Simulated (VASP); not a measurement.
Here is the system:

```
FeNi3
1.0
    3.48418     0.00000     0.00000
    0.00000     3.48418     0.00000
    0.00000     0.00000     3.48418
Fe Ni
1 3
Direct
  0.00000   0.00000   0.00000
  0.00000   0.50000   0.50000
  0.50000   0.00000   0.50000
  0.50000   0.50000   0.00000
```
Starting moments (μB, in the order of the record's atoms Fe Ni Ni Ni): 2.8 0.6 0.6 0.6.

All values below come from PBEsol GGA, VASP's PBE PAW potentials (set 64) (plane waves; VASP). Numerical set-up: 480 eV cut-off, 12×12×12 Γ-centred mesh, first-order Methfessel-Paxton smearing of 0.10 eV, potentials Fe Ni.

Each row applies one change to this cell, which was relaxed at other settings and keeps the small stress of the first row; at a fixed cut-off the stress holds a Pulay part, so it need not integrate to ΔE exactly. Stress is in GPa, positive when the cell is compressed.

| change | ΔE (meV/atom) | σxx | σyy | σzz | largest shear component, with its sign (GPa) | largest force (eV/Å) | moment (μB) |
|---|---|---|---|---|---|---|---|
| none | 0.0 | 0.79 | 0.79 | 0.79 | 0.00 | 0.000 | 4.75 |
| isotropic strain of +0.5 % | 0.8 | -2.51 | -2.51 | -2.51 | 0.00 | 0.000 | 4.76 |
| isotropic strain of -0.5 % | 2.5 | 4.34 | 4.34 | 4.34 | 0.00 | 0.000 | 4.74 |
| isotropic strain of +1.0 % | 4.8 | -5.56 | -5.56 | -5.56 | 0.00 | 0.000 | 4.78 |
| isotropic strain of -1.0 % | 8.6 | 8.18 | 8.18 | 8.18 | 0.00 | 0.000 | 4.72 |
| isotropic strain of +1.5 % | 11.9 | -8.36 | -8.36 | -8.36 | 0.00 | 0.000 | 4.78 |
| isotropic strain of -1.5 % | 18.5 | 12.31 | 12.31 | 12.31 | 0.00 | 0.000 | 4.70 |
| isotropic strain of +2.0 % | 21.8 | -10.97 | -10.97 | -10.97 | 0.00 | 0.000 | 4.79 |
| isotropic strain of -2.0 % | 32.4 | 16.77 | 16.77 | 16.77 | 0.00 | 0.000 | 4.69 |
| isotropic strain of +2.5 % | 34.3 | -13.35 | -13.35 | -13.35 | 0.00 | 0.000 | 4.80 |
| isotropic strain of -2.5 % | 50.5 | 21.55 | 21.55 | 21.55 | 0.00 | 0.000 | 4.67 |
| isotropic strain of +3.0 % | 49.5 | -15.54 | -15.54 | -15.54 | 0.00 | 0.000 | 4.81 |
| isotropic strain of -3.0 % | 73.1 | 26.70 | 26.70 | 26.70 | 0.00 | 0.000 | 4.65 |

Failed runs are left out, and for metals the shear rows, which the mesh's noise covers.

The compound is Ni3Fe in the L1_2 structure. The spin order is the one that the start imposed; others were not tried in this run.
